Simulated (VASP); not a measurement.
All values below come from r2SCAN meta-GGA, VASP's PBE PAW potentials (set 64) (plane waves; VASP).

Gaps are without spin-orbit coupling.

```yaml
volume_per_atom: 40.37 Å³/atom
band gap (over mesh and band path): 5.18 eV
smallest direct gap (over mesh and band path): 5.18 eV
```

Which relaxed crystal gives these values?
A) CsBr, Pm-3m (221)
B) Mg2Si, Fm-3m (225)
C) BeO, P6_3mc (186)
D) Li3N, P6/mmm (191)

A, CsBr, Pm-3m (221)
